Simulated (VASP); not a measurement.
# LaAs (Pm-3m) in VASP: settings compared

Aim: see how the results for LaAs move with the level of theory and the settings. Levels: PBEsol, PBEsol+D4. Tasks: single point.

All numbers are computed with VASP 6.6.1; they aren't measurements. Logs are shortened: lines on timing, memory, paths and dates and some standing lists are left out, and cuts for length are marked.

## Step 1: The structure

It takes space group Pm-3m (No. 221, cubic). Conventional cell: a = 3.744 Å, b = 3.744 Å, c = 3.744 Å, α = 90.00°, β = 90.00°, γ = 90.00°. La (site symmetry m-3m) has 8 As at 3.24 Å as nearest neighbours. As (site symmetry m-3m) has 8 La at 3.24 Å as nearest neighbours.

The cell was built by a generator and needn't be a form met in nature.

## Step 2: Single point, PBEsol

The input, INCAR:

```
PREC = Accurate ; ENCUT = 520
EDIFF = 1E-6 ; ISMEAR = -1
SIGMA = 0.02 ; LREAL = F
LASPH = T ; NELM = 80
ALGO = Normal ; ISIF = 2
LWAVE = F ; LCHARG = T
GGA = PS ; LELF = T
LVHAR = T ; NBANDS = 15
```

The input, KPOINTS:

```
Automatic mesh
0
Gamma
  6 6 6
```

The input, POSCAR:

```
LaAs
1.0
    3.7440549188      0.0000000000      0.0000000000
    0.0000000000      3.7440549188      0.0000000000
    0.0000000000      0.0000000000      3.7440549188
La As
1 1
Direct
    0.0000000000      0.0000000000      0.0000000000
    0.5000000000      0.5000000000      0.5000000000
```

Potentials or basis: VASP PAW PBE potentials, release 64 (La, As).

The run is started by

```console
$ cat potpaw_PBE.64/La/POTCAR potpaw_PBE.64/As/POTCAR > POTCAR
$ mpirun -np 1 vasp_std > vasp.out
```

OUTCAR:

```text
PREC = Accurate
   ENCUT = 520
   EDIFF = 1E-6
   ISMEAR = -1
   LREAL = F
   LASPH = T
   NELM = 80
   ISIF = 2
   GGA = PS

 ion  position               nearest neighbor table
   1  0.000  0.000  0.000-   2 3.24   2 3.24   2 3.24   2 3.24   2 3.24   2 3.24   2 3.24   2 3.24

   2  0.500  0.500  0.500-   1 3.24   1 3.24   1 3.24   1 3.24   1 3.24   1 3.24   1 3.24   1 3.24

  LATTYP: Found a simple cubic cell.
 ALAT       =     3.7440549188

  Lattice vectors:

 A1 = (   3.7440549188,   0.0000000000,   0.0000000000)
 A2 = (   0.0000000000,   3.7440549188,   0.0000000000)
 A3 = (   0.0000000000,   0.0000000000,   3.7440549188)

Analysis of symmetry for initial positions (statically):
=====================================================================
 Subroutine PRICEL returns:
 Original cell was already a primitive cell.

 Routine SETGRP: Setting up the symmetry group for a
 simple cubic supercell.

 Subroutine GETGRP returns: Found 48 space group operations
 (whereof 48 operations were pure point group operations)
 out of a pool of 48 trial point group operations.

The static configuration has the point symmetry O_h .

Analysis of symmetry for dynamics (positions and initial velocities):
=====================================================================
 Subroutine PRICEL returns:
 Original cell was already a primitive cell.

 Routine SETGRP: Setting up the symmetry group for a
 simple cubic supercell.

 Subroutine GETGRP returns: Found 48 space group operations
 (whereof 48 operations were pure point group operations)
 out of a pool of 48 trial point group operations.

The dynamic configuration has the point symmetry O_h .

 Subroutine INISYM returns: Found 48 space group operations
 (whereof 48 operations are pure point group operations),
 and found     1 'primitive' translations

----------------------------------------------------------------------------------------

                                     Primitive cell

  volume of cell :      52.4840

  direct lattice vectors                    reciprocal lattice vectors
     3.744054919  0.000000000  0.000000000     0.267090099  0.000000000  0.000000000
     0.000000000  3.744054919  0.000000000     0.000000000  0.267090099  0.000000000
     0.000000000  0.000000000  3.744054919     0.000000000  0.000000000  0.267090099

  length of vectors
     3.744054919  3.744054919  3.744054919     0.267090099  0.267090099  0.267090099

  position of ions in fractional coordinates (direct lattice)
     0.000000000  0.000000000  0.000000000
     0.500000000  0.500000000  0.500000000

  ion indices of the primitive-cell ions
   primitive index   ion index
                 1           1
                 2           2

----------------------------------------------------------------------------------------

 KPOINTS: Automatic mesh

Automatic generation of k-mesh.
 Grid dimensions read from file:
 generate k-points for:    6    6    6

 Generating k-lattice:

  Cartesian coordinates                     Fractional coordinates (reciprocal lattice)
     0.044515017  0.000000000  0.000000000     0.166666667  0.000000000  0.000000000
     0.000000000  0.044515017  0.000000000     0.000000000  0.166666667  0.000000000
     0.000000000  0.000000000  0.044515017     0.000000000  0.000000000  0.166666667

  Length of vectors
     0.044515017  0.044515017  0.044515017

  Shift w.r.t. Gamma in fractional coordinates (k-lattice)
     0.000000000  0.000000000  0.000000000

 Subroutine IBZKPT returns following result:
 ===========================================

 Found     20 irreducible k-points:

 Following reciprocal coordinates:
            Coordinates               Weight
  0.000000  0.000000  0.000000      1.000000
  0.166667  0.000000  0.000000      6.000000
  0.333333  0.000000  0.000000      6.000000
  0.500000  0.000000  0.000000      3.000000
  0.166667  0.166667  0.000000     12.000000
  0.333333  0.166667  0.000000     24.000000
[... 12 lines left out ...]
  0.500000  0.500000  0.333333      6.000000
  0.500000  0.500000  0.500000      1.000000
   k-points           NKPTS =     20   k-points in BZ     NKDIM =     20   number of bands    NBANDS=     15
   number of dos      NEDOS =    301   number of ions     NIONS =      2
   total plane-waves  NPLWV =  21952
   dimension x,y,z NGX =    28 NGY =   28 NGZ =   28
   dimension x,y,z NGXF=    56 NGYF=   56 NGZF=   56
   ions per type =               1   1
   NGX,Y,Z   is equivalent  to a cutoff of  12.43, 12.43, 12.43 a.u.
   NGXF,Y,Z  is equivalent  to a cutoff of  24.87, 24.87, 24.87 a.u.
 SYSTEM =  unknown system
   PREC   = accura    normal or accurate (medium, high low for compatibility)
   ISTART =      0    job   : 0-new  1-cont  2-samecut
   ICHARG =      2    charge: 1-file 2-atom 10-const
   ISPIN  =      1    spin polarized calculation?
   LNONCOLLINEAR =      F non collinear calculations
   LSORBIT =      F    spin-orbit coupling
   LASPH  =      T    aspherical Exc in radial PAW
   ENCUT  =  520.0 eV  38.22 Ry    6.18 a.u.   6.96  6.96  6.96*2*pi/ulx,y,z
   NELM   =     80;   NELMIN=  2; NELMDL= -5     # of ELM steps
   EDIFF  = 0.1E-05   stopping-criterion for ELM
   LREAL  =      F    real-space projection
   EDIFFG = 0.1E-04   stopping-criterion for IOM
   NSW    =      0    number of steps for IOM
   IBRION =     -1    ionic relax: 0-MD 1-quasi-New 2-CG
   NFREE  =      0    steps in history (QN), initial steepest desc. (CG)
   ISIF   =      2    stress and relaxation
   ISYM   =      2    0-nonsym 1-usesym 2-fastsym
   POTIM  = 0.5000    time-step for ionic-motion
   TEBEG  =    0.0;   TEEND  =   0.0 temperature during run
   PSTRESS=    0.0 pullay stress
   NELECT =      16.0000    total number of electrons
   NUPDOWN=      -1.0000    fix difference up-down
   EMIN   =  10.00;   EMAX   =-10.00  energy-range for DOS
   EFERMI =   0.00;   METHOD = LEGACY
   ISMEAR =    -1;   SIGMA  =   0.02  broadening in eV -4-tet -1-fermi 0-gaus
   EFERMI_NEDOS =   21; number of points for ismear=-14 and -15
   IALGO  =     38    algorithm
   IMIX   =      4    mixing-type and parameters
     AMIX     =   0.40;   BMIX     =  1.00
     AMIX_MAG =   1.60;   BMIX_MAG =  1.00
  volume/ion in A,a.u.               =      26.24       177.09
  Fermi-wavevector in a.u.,A,eV,Ry     =   1.101808  2.082115 16.517214  1.213981
  Thomas-Fermi vector in A             =   2.238241
   LORBIT       =      0    0 simple, 1 ext, 2 COOP (PROOUT), +10 PAW based schemes
   GGA     = PS    functional components
   LHFCALC =     F    Hartree Fock is set to
   AEXX    =    0.0000 exact exchange contribution
   IVDW    =     0    specifies the selected vdW correction
   LEPSILON=     F    determine dielectric tensor
   LRPA    =     F    only Hartree local field effects (RPA)
 non-spin polarized calculation
  energy-cutoff  :      520.00
  volume of cell :       52.48
 maximum number of plane-waves:      1434
 NGX is ok and might be reduce to    28
   NGX = 13   NGY = 13   NGZ = 13

 number of electron      15.9999998 magnetization

 Free energy of the ion-electron system (eV)
  ---------------------------------------------------
  ext. energy  EPLUGINS =         0.00000000
  ---------------------------------------------------
  free energy    TOTEN  =       -12.86775150 eV

  energy without entropy =      -12.86462266  energy(sigma->0) =      -12.86618708

 E-fermi :   7.4744     XC(G=0): -10.3254

 val. band max:        7.4590362627   @ k =   0.5000   0.5000   0.0000
 cond. band min:       7.4825403695   @ k =   0.5000   0.3333   0.0000
 fundamental gap:      0.0235041068
 Fermi energy:         7.4743975180

 k-point     1 :       0.0000    0.0000    0.0000
  band No.  band energies     occupation
      1     -25.1874      2.00000
      2      -8.5656      2.00000
      3      -8.5656      2.00000
      4      -8.5656      2.00000
      5      -3.1455      2.00000
      6       6.7360      2.00000
      7       6.7360      2.00000
      8       7.7217      0.00001
      9       7.7217      0.00001
     10       7.7217      0.00001
     11       9.6586      0.00000
     12       9.6586      0.00000
     13       9.6586      0.00000
     14       9.9295      0.00000
     15      10.5091      0.00000

 k-point     2 :       0.1667    0.0000    0.0000
  band No.  band energies     occupation
      1     -25.1695      2.00000
      2      -8.8379      2.00000
      3      -8.5412      2.00000
      4      -8.5412      2.00000
      5      -2.8162      2.00000
      6       5.8231      2.00000
      7       6.9066      2.00000
      8       7.4507      1.53246
      9       7.4507      1.53246
     10       8.0999      0.00000
     11       9.5797      0.00000
     12       9.6557      0.00000
     13       9.6557      0.00000
     14       9.8955      0.00000
     15      10.2272      0.00000

 k-point     3 :       0.3333    0.0000    0.0000
  band No.  band energies     occupation
      1     -25.1332      2.00000
      2      -9.3190      2.00000
      3      -8.4916      2.00000
      4      -8.4916      2.00000
      5      -2.1274      2.00000
      6       4.1460      2.00000
      7       6.9218      2.00000
      8       6.9218      2.00000
      9       7.3343      1.99819
     10       9.2360      0.00000
     11       9.3399      0.00000
     12       9.6617      0.00000
     13       9.6617      0.00000
     14       9.8353      0.00000
     15      10.0546      0.00000
[... 271 lines left out ...]
 k-point    19 :       0.5000    0.5000    0.3333
  band No.  band energies     occupation
      1     -24.9977      2.00000
      2      -9.1570      2.00000
      3      -9.1570      2.00000
      4      -8.9457      2.00000
      5      -1.5999      2.00000
      6       4.0620      2.00000
      7       4.0620      2.00000
      8       4.4712      2.00000
      9       9.5288      0.00000
     10       9.6537      0.00000
     11       9.6537      0.00000
     12       9.9525      0.00000
     13       9.9525      0.00000
     14       9.9824      0.00000
     15      10.0361      0.00000

 k-point    20 :       0.5000    0.5000    0.5000
  band No.  band energies     occupation
      1     -24.9813      2.00000
      2      -9.1172      2.00000
      3      -9.1172      2.00000
      4      -9.1172      2.00000
      5      -1.3255      2.00000
      6       3.6904      2.00000
      7       3.6904      2.00000
      8       3.6904      2.00000
      9       9.6725      0.00000
     10       9.6725      0.00000
     11       9.6725      0.00000
     12       9.9695      0.00000
     13       9.9695      0.00000
     14       9.9695      0.00000
     15      10.0318      0.00000

------------------------ aborting loop because EDIFF is reached ----------------------------------------

  FORCE on cell =-STRESS in cart. coord.  units (eV):
  Direction    XX          YY          ZZ          XY          YZ          ZX
  --------------------------------------------------------------------------------------
  -------------------------------------------------------------------------------------
  Total       -1.0159338     -1.0159338     -1.0159338      0.0000000     -0.0000000      0.0000000
  in kB      -31.0133986    -31.0133986    -31.0133986      0.0000000     -0.0000000      0.0000000
  external PRESSURE =     -31.0133986 kB  Pullay stress =       0.0000000 kB

 VOLUME and BASIS-vectors are now :
 -----------------------------------------------------------------------------
  energy-cutoff  :      520.00
  volume of cell :       52.48
      direct lattice vectors                 reciprocal lattice vectors
     3.744054919  0.000000000  0.000000000     0.267090099  0.000000000  0.000000000
     0.000000000  3.744054919  0.000000000     0.000000000  0.267090099  0.000000000
     0.000000000  0.000000000  3.744054919     0.000000000  0.000000000  0.267090099

 POSITION                                       TOTAL-FORCE (eV/Angst)
 -----------------------------------------------------------------------------------
      0.00000      0.00000      0.00000         0.000000      0.000000      0.000000
      1.87203      1.87203      1.87203         0.000000      0.000000      0.000000
 -----------------------------------------------------------------------------------
    total drift:                                0.000000      0.000000      0.000000

  FREE ENERGIE OF THE ION-ELECTRON SYSTEM (eV)
  ---------------------------------------------------
  free  energy   TOTEN  =       -12.8677514987 eV

  energy  without entropy=      -12.8646226561  energy(sigma->0) =      -12.86618708
```

Wall time 12 s (1 thread of Intel Xeon Platinum 8488C (Sapphire Rapids), shared host); peak memory 0.17 GiB.

Results:

```
Free energy            : -12.8678 eV
Pressure               : -3.1 GPa
Band gap on the k mesh : none (metal or under the smearing width)
```

Levels at points of the mesh, in eV from the Fermi level:
```tsv
k point	band 4	band 5	band 6	band 7	band 8	band 9	band 10	band 11	band 12	band 13
(0.00, 0.00, 0.00)	-16.04	-10.62	-0.74	-0.74	0.25	0.25	0.25	2.18	2.18	2.18
(0.50, 0.00, 0.00)	-15.94	-9.21	-4.10	-0.80	-0.80	0.16	1.66	2.05	2.19	2.19
(0.50, 0.50, 0.00)	-15.86	-9.69	-1.85	-1.85	-0.02	0.46	2.12	2.12	2.24	2.24
(0.50, 0.50, 0.50)	-16.59	-8.80	-3.78	-3.78	-3.78	2.20	2.20	2.20	2.50	2.50
```

Caveat: the PAW data sets were made with another functional, which shifts forces and pressure a little. The run has no spin-orbit coupling, so splittings on La are missing.

## Step 3: Single point, PBEsol+D4

The input, INCAR:

```
SYSTEM = LaAs
PREC = Accurate
ENCUT = 520
EDIFF = 1E-6
ISMEAR = -1
SIGMA = 0.02
LREAL = .False.
LASPH = .True.
NELM = 80
ALGO = Normal
ISIF = 2
LWAVE = .False.
LCHARG = .False.
GGA = PS
IVDW = 13
NBANDS = 15
```

The input, KPOINTS:

```
Automatic mesh
0
Gamma
  6 6 6
  0 0 0
```

POSCAR is that of step 2.

Potentials or basis: VASP PAW PBE potentials, release 64 (La, As).

The run is started by

```console
$ cat potpaw_PBE.64/La/POTCAR potpaw_PBE.64/As/POTCAR > POTCAR
$ mpirun -np 1 vasp_std > vasp.out
```

It took 11 s on 1 thread of Intel Xeon Platinum 8488C (Sapphire Rapids), shared host; peak memory 0.17 GiB.

It converged, with:

- Free energy: -13.3306 eV
- Pressure: -4.5 GPa
- Band gap on the k mesh: none (metal or under the smearing width)
- Dispersion energy per atom: -0.231 eV

Levels at points of the mesh, in eV from the Fermi level:
| k point | band 4 | band 5 | band 6 | band 7 | band 8 | band 9 | band 10 | band 11 | band 12 | band 13 |
| --- | --- | --- | --- | --- | --- | --- | --- | --- | --- | --- |
| (0.00, 0.00, 0.00) | -16.04 | -10.62 | -0.74 | -0.74 | 0.25 | 0.25 | 0.25 | 2.18 | 2.18 | 2.18 |
| (0.50, 0.00, 0.00) | -15.94 | -9.21 | -4.10 | -0.80 | -0.80 | 0.16 | 1.66 | 2.05 | 2.19 | 2.19 |
| (0.50, 0.50, 0.00) | -15.86 | -9.69 | -1.85 | -1.85 | -0.02 | 0.46 | 2.12 | 2.12 | 2.24 | 2.24 |
| (0.50, 0.50, 0.50) | -16.59 | -8.80 | -3.78 | -3.78 | -3.78 | 2.20 | 2.20 | 2.20 | 2.50 | 2.50 |

Caveat: the PAW data sets were made with another functional, which shifts forces and pressure a little; pairwise dispersion overbinds metals, which lowers pressure and volume.
